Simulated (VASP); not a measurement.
# AlN in VASP: how settings move the PBE single point

The PBE single point of AlN built on the rocksalt prototype is repeated with altered inputs. Which of them can be trusted? This is a trial cell built on a prototype, not taken from a measured structure, and it needn't be the compound's ground state.

Code: VASP 6.6.1. PAW datasets, plane waves. (Calculated; spin-unpolarised; the phase may be known or hypothetical.)

### Step 1. The cell

The cell comes from an earlier relaxation with r2SCAN in another program. Some of the altered inputs switch spin polarisation on.

Space group Fm-3m (No. 225), cubic; conventional cell a = 4.038 Å, 8.23 Å³ an atom. Near Al stand 6 N at 2.02 Å; near N stand 6 Al at 2.02 Å.

Coordinates:

```
CELL_PARAMETERS angstrom
0.00000 2.01887 2.01887
2.01887 0.00000 2.01887
2.01887 2.01887 0.00000
ATOMIC_POSITIONS crystal
Al 0.00000 0.00000 0.00000
N 0.50000 0.50000 0.50000
```

### Step 2. Baseline

File INCAR:

```
ENCUT = 520.000000
SIGMA = 0.020000
EDIFF = 1.00e-07
GGA = PE
PREC = Accurate
IBRION = -1
ISIF = 2
ISMEAR = -1
NBANDS = 11
NELM = 120
NSW = 0
LASPH = .TRUE.
LCHARG = .FALSE.
LWAVE = .FALSE.
LREAL = .FALSE.
```

File KPOINTS:

```
KPOINTS created by Atomic Simulation Environment
0
Gamma
10 10 10
0 0 0
```

File POSCAR:

```
Al N
 1.0000000000000000
     0.0000000000000000    2.0188684521432165    2.0188684521432165
     2.0188684521432165    0.0000000000000000    2.0188684521432165
     2.0188684521432165    2.0188684521432165   -0.0000000000000000
 Al  N
   1   1
Cartesian
  0.0000000000000000 -0.0000000000000000 -0.0000000000000000
  2.0188684521432161  2.0188684521432161  2.0188684521432161
```

A file KPOINTS_OPT adds named points for the levels; it doesn't enter the self-consistent loop.

Potentials: the recommended PBE PAW datasets, 8 valence electrons.

Command:

```bash
mpirun -np 1 vasp_std
```

The closing lines of the self-consistent loop in OSZICAR:

```text
DAV:  11    -0.145383886269E+02    0.55708E-05   -0.17730E-05  1211   0.237E-02    0.772E-03
DAV:  12    -0.145383883081E+02    0.31875E-06   -0.64691E-07  1145   0.673E-03    0.129E-03
DAV:  13    -0.145383882605E+02    0.47615E-07   -0.10215E-08   628   0.701E-04
   1 F= -.14538388E+02 E0= -.14538388E+02  d E =-.701852E-11
```

Wall time 5.5 s (1 MPI rank of Intel Xeon Platinum 8488C, shared host); peak memory 0.13 GiB.

Values of the reference: energy (σ→0) -14.5384 eV, pressure 6.13 GPa, gap on the mesh 4.65 eV.

### Step 3. Try 1

Edit INCAR of step 2 so:

```diff
@@ -8,4 +8,2 @@
 ISMEAR = -1
-NBANDS = 11
-NELM = 120
 NSW = 0
@@ -15 +13,3 @@
 LREAL = .FALSE.
+NBANDS = 8
+NELM = 89
```

KPOINTS is that of step 2.

POSCAR is that of step 2.

Command:

```bash
mpirun -np 1 vasp_std
```

Standard output, without the iteration lines:

```text
POSCAR found type information on POSCAR AlN
 POSCAR found :  2 types and       2 ions
 LDA part: xc-table for (Slater+PW92), standard interpolation
 POSCAR, INCAR and KPOINTS ok, starting setup
 FFT: planning ... GRIDC
 FFT: planning ... GRID_SOFT
 FFT: planning ... GRID
 WAVECAR not read
 entering main loop
```

OSZICAR:

```text
N       E                     dE             d eps       ncg     rms          rms(c)
DAV:   1     0.107414518098E+02    0.10741E+02   -0.41491E+03   792   0.843E+02
DAV:   2    -0.158977473438E+02   -0.26639E+02   -0.24213E+02  1000   0.145E+02
DAV:   3    -0.162858254253E+02   -0.38808E+00   -0.38808E+00   896   0.223E+01
DAV:   4    -0.162866539926E+02   -0.82857E-03   -0.82857E-03  1096   0.933E-01
DAV:   5    -0.162866548338E+02   -0.84113E-06   -0.84113E-06   936   0.237E-02    0.761E+00
DAV:   6    -0.145628557068E+02    0.17238E+01   -0.86674E+00   864   0.200E+01    0.276E+00
DAV:   7    -0.145440002145E+02    0.18855E-01   -0.14122E-01   936   0.340E+00    0.174E+00
DAV:   8    -0.145383544137E+02    0.56458E-02   -0.11975E-02   768   0.134E+00    0.245E-01
DAV:   9    -0.145383367686E+02    0.17645E-04   -0.35841E-04  1056   0.148E-01    0.141E-01
DAV:  10    -0.145383905183E+02   -0.53750E-04   -0.65216E-05   824   0.860E-02    0.308E-02
DAV:  11    -0.145383885730E+02    0.19453E-05   -0.46336E-06  1016   0.155E-02    0.814E-03
DAV:  12    -0.145383882728E+02    0.30020E-06   -0.64770E-07   784   0.700E-03    0.672E-04
DAV:  13    -0.145383882529E+02    0.19870E-07   -0.94001E-09   432   0.106E-03
   1 F= -.14538388E+02 E0= -.14538388E+02  d E =-.147640E-10
```

Parts of OUTCAR:

```text
k-points           NKPTS =     47   k-points in BZ     NKDIM =     47   number of bands    NBANDS=      8

   NELECT =       8.0000    total number of electrons

   dimension x,y,z NGX =    24 NGY =   24 NGZ =   24
   dimension x,y,z NGXF=    48 NGYF=   48 NGZF=   48

  energy-cutoff  :      520.00
  volume of cell :       16.46
      direct lattice vectors                 reciprocal lattice vectors
     0.000000000  2.018868452  2.018868452    -0.247663487  0.247663487  0.247663487
     2.018868452  0.000000000  2.018868452     0.247663487 -0.247663487  0.247663487
     2.018868452  2.018868452  0.000000000     0.247663487  0.247663487 -0.247663487

 k-points in reciprocal lattice and weights: KPOINTS created by Atomic Simulation Env
   0.00000000  0.00000000  0.00000000       0.001
   0.10000000  0.00000000  0.00000000       0.008
   0.20000000  0.00000000  0.00000000       0.008
   0.30000000  0.00000000  0.00000000       0.008
   0.40000000  0.00000000  0.00000000       0.008
   0.50000000  0.00000000  0.00000000       0.004
   0.10000000  0.10000000  0.00000000       0.006
   0.20000000  0.10000000  0.00000000       0.024
[... 39 more k-points ...]

 E-fermi :  10.3947

 k-point     1 :       0.0000    0.0000    0.0000
  band No.  band energies     occupation
      1      -7.5734      2.00000
      2      10.0163      2.00000
      3      10.0163      2.00000
      4      10.0163      2.00000
      5      15.7544      0.00000
      6      22.1970      0.00000
      7      22.1970      0.00000
      8      22.1970      0.00000

 k-point     2 :       0.1000    0.0000    0.0000
  band No.  band energies     occupation
      1      -7.3674      2.00000
      2       8.9980      2.00000
      3       9.8932      2.00000
      4       9.8932      2.00000
      5      16.3785      0.00000
      6      21.2954      0.00000
      7      22.4979      0.00000
      8      22.4979      0.00000

 k-point     3 :       0.2000    0.0000    0.0000
  band No.  band energies     occupation
      1      -6.7683      2.00000
      2       6.8503      2.00000
      3       9.5945      2.00000
      4       9.5945      2.00000
      5      17.0088      0.00000
      6      20.8127      0.00000
      7      22.6848      0.00000
      8      22.6848      0.00000

 k-point     4 :       0.3000    0.0000    0.0000
  band No.  band energies     occupation
      1      -5.8495      2.00000
      2       4.5128      2.00000
      3       9.2636      2.00000
      4       9.2636      2.00000
      5      16.7238      0.00000
      6      21.7845      0.00000
      7      21.9560      0.00000
      8      21.9560      0.00000

 k-point     5 :       0.4000    0.0000    0.0000
  band No.  band energies     occupation
      1      -4.8273      2.00000
      2       2.5464      2.00000
      3       9.0203      2.00000
      4       9.0203      2.00000
      5      16.3254      0.00000
      6      21.2892      0.00000
      7      21.2892      0.00000
      8      22.9328      0.00000

[... the tables of k-points 6 to 47 left out ...]

  Total        0.6292042      0.6292042      0.6292042     -0.0000000     -0.0000000      0.0000000
  in kB       61.2559331     61.2559331     61.2559331     -0.0000000     -0.0000000      0.0000000
  external PRESSURE =      61.2559331 kB  Pullay stress =       0.0000000 kB

 POSITION                                       TOTAL-FORCE (eV/Angst)
 -----------------------------------------------------------------------------------
      0.00000      0.00000      0.00000        -0.000000     -0.000000     -0.000000
      2.01887      2.01887      2.01887         0.000000      0.000000      0.000000
 -----------------------------------------------------------------------------------
    total drift:                               -0.000000     -0.000000      0.000000

  FREE ENERGIE OF THE ION-ELECTRON SYSTEM (eV)
  ---------------------------------------------------
  free  energy   TOTEN  =       -14.5383882529 eV

  energy  without entropy=      -14.5383882529  energy(sigma->0) =      -14.53838825
```

Run time: 4.4 s. Hardware: 1 MPI rank of Intel Xeon Platinum 8488C, shared host; peak memory 0.13 GiB.

Changed: NBANDS = 8, NELM = 89. VASP runs to the end. Against the reference the energy moves by less than 0.1 meV/atom.

### Step 4. Try 2

Edit INCAR of step 2 so:

```diff
@@ -15 +15,3 @@
 LREAL = .FALSE.
+ISPIN = 2
+MAGMOM = 3 3
```

KPOINTS is that of step 2.

POSCAR is that of step 2.

Command:

```bash
mpirun -np 1 vasp_std
```

Standard output, without the iteration lines:

```text
POSCAR found type information on POSCAR AlN
 POSCAR found :  2 types and       2 ions
 LDA part: xc-table for (Slater+PW92), standard interpolation
 POSCAR, INCAR and KPOINTS ok, starting setup
 FFT: planning ... GRIDC
 FFT: planning ... GRID_SOFT
 FFT: planning ... GRID
 WAVECAR not read
 entering main loop
```

OSZICAR:

```text
N       E                     dE             d eps       ncg     rms          rms(c)
DAV:   1     0.189408365287E+02    0.18941E+02   -0.41485E+03  2092   0.655E+02
DAV:   2    -0.818029638896E+01   -0.27121E+02   -0.25529E+02  2517   0.141E+02
DAV:   3    -0.897833820704E+01   -0.79804E+00   -0.79663E+00  2510   0.226E+01
DAV:   4    -0.898161580878E+01   -0.32776E-02   -0.32774E-02  2349   0.156E+00
DAV:   5    -0.898164628766E+01   -0.30479E-04   -0.30479E-04  2419   0.143E-01    0.206E+01
DAV:   6    -0.134287483275E+02   -0.44471E+01   -0.82418E+00  2167   0.166E+01    0.814E+00
DAV:   7    -0.144624975369E+02   -0.10337E+01   -0.31239E-01  2185   0.470E+00    0.313E+00
DAV:   8    -0.145420033843E+02   -0.79506E-01   -0.18032E-02  2295   0.125E+00    0.133E+00
DAV:   9    -0.145394628891E+02    0.25405E-02   -0.64925E-03  2224   0.749E-01    0.900E-01
DAV:  10    -0.145383667535E+02    0.10961E-02   -0.47614E-04  2328   0.223E-01    0.162E-01
DAV:  11    -0.145383683710E+02   -0.16175E-05   -0.36184E-04  2263   0.120E-01    0.707E-02
DAV:  12    -0.145383876828E+02   -0.19312E-04   -0.27900E-05  2176   0.536E-02    0.238E-02
DAV:  13    -0.145383885477E+02   -0.86490E-06   -0.84322E-06  2314   0.212E-02    0.543E-03
DAV:  14    -0.145383883682E+02    0.17944E-06   -0.46675E-07  2343   0.533E-03    0.201E-03
DAV:  15    -0.145383882943E+02    0.73937E-07   -0.38569E-08  1211   0.188E-03
   1 F= -.14538388E+02 E0= -.14538388E+02  d E =-.704106E-11  mag=     0.0000
```

OUTCAR, selected sections:

```text
k-points           NKPTS =     47   k-points in BZ     NKDIM =     47   number of bands    NBANDS=     11

   NELECT =       8.0000    total number of electrons

   dimension x,y,z NGX =    24 NGY =   24 NGZ =   24
   dimension x,y,z NGXF=    48 NGYF=   48 NGZF=   48

  energy-cutoff  :      520.00
  volume of cell :       16.46
      direct lattice vectors                 reciprocal lattice vectors
     0.000000000  2.018868452  2.018868452    -0.247663487  0.247663487  0.247663487
     2.018868452  0.000000000  2.018868452     0.247663487 -0.247663487  0.247663487
     2.018868452  2.018868452  0.000000000     0.247663487  0.247663487 -0.247663487

 k-points in reciprocal lattice and weights: KPOINTS created by Atomic Simulation Env
   0.00000000  0.00000000  0.00000000       0.001
   0.10000000  0.00000000  0.00000000       0.008
   0.20000000  0.00000000  0.00000000       0.008
   0.30000000  0.00000000  0.00000000       0.008
   0.40000000  0.00000000  0.00000000       0.008
   0.50000000  0.00000000  0.00000000       0.004
   0.10000000  0.10000000  0.00000000       0.006
   0.20000000  0.10000000  0.00000000       0.024
[... 39 more k-points ...]

 E-fermi :  10.4103

 k-point     1 :       0.0000    0.0000    0.0000
  band No.  band energies     occupation
      1      -7.5734      1.00000
      2      10.0163      1.00000
      3      10.0163      1.00000
      4      10.0163      1.00000
      5      15.7545      0.00000
      6      22.1970      0.00000
      7      22.1970      0.00000
      8      22.1970      0.00000
      9      27.3490      0.00000
     10      27.8364      0.00000
     11      27.8364      0.00000

 k-point     2 :       0.1000    0.0000    0.0000
  band No.  band energies     occupation
      1      -7.3673      1.00000
      2       8.9980      1.00000
      3       9.8932      1.00000
      4       9.8932      1.00000
      5      16.3786      0.00000
      6      21.2955      0.00000
      7      22.4979      0.00000
      8      22.4979      0.00000
      9      26.2722      0.00000
     10      26.2722      0.00000
     11      28.3295      0.00000

 k-point     3 :       0.2000    0.0000    0.0000
  band No.  band energies     occupation
      1      -6.7683      1.00000
      2       6.8504      1.00000
      3       9.5946      1.00000
      4       9.5946      1.00000
      5      17.0088      0.00000
      6      20.8127      0.00000
      7      22.6848      0.00000
      8      22.6848      0.00000
      9      25.6826      0.00000
     10      25.6826      0.00000
     11      27.6699      0.00000

 k-point     4 :       0.3000    0.0000    0.0000
  band No.  band energies     occupation
      1      -5.8495      1.00000
      2       4.5129      1.00000
      3       9.2636      1.00000
      4       9.2636      1.00000
      5      16.7239      0.00000
      6      21.7846      0.00000
      7      21.9560      0.00000
      8      21.9560      0.00000
      9      26.8331      0.00000
     10      27.1738      0.00000
     11      27.1738      0.00000

[... the tables of k-points 5 to 47 left out ...]

  Total        0.6288440      0.6288440      0.6288440      0.0000000      0.0000000      0.0000000
  in kB       61.2208646     61.2208646     61.2208646      0.0000000      0.0000000      0.0000000
  external PRESSURE =      61.2208646 kB  Pullay stress =       0.0000000 kB

 POSITION                                       TOTAL-FORCE (eV/Angst)
 -----------------------------------------------------------------------------------
      0.00000      0.00000      0.00000         0.000000      0.000000     -0.000000
      2.01887      2.01887      2.01887        -0.000000     -0.000000      0.000000
 -----------------------------------------------------------------------------------
    total drift:                               -0.000000     -0.000000      0.000000

  FREE ENERGIE OF THE ION-ELECTRON SYSTEM (eV)
  ---------------------------------------------------
  free  energy   TOTEN  =       -14.5383882943 eV

  energy  without entropy=      -14.5383882943  energy(sigma->0) =      -14.53838829
```

It took 12 s on 1 MPI rank of Intel Xeon Platinum 8488C, shared host; peak memory 0.14 GiB.

Changed: ISPIN = 2, MAGMOM = 3 3. The run ends normally. Against the reference the energy moves by less than 0.1 meV/atom. The run starts with moments and ends with 0.00 μB a cell: no net moment is left.

(Part 1 of 2 ends here.)
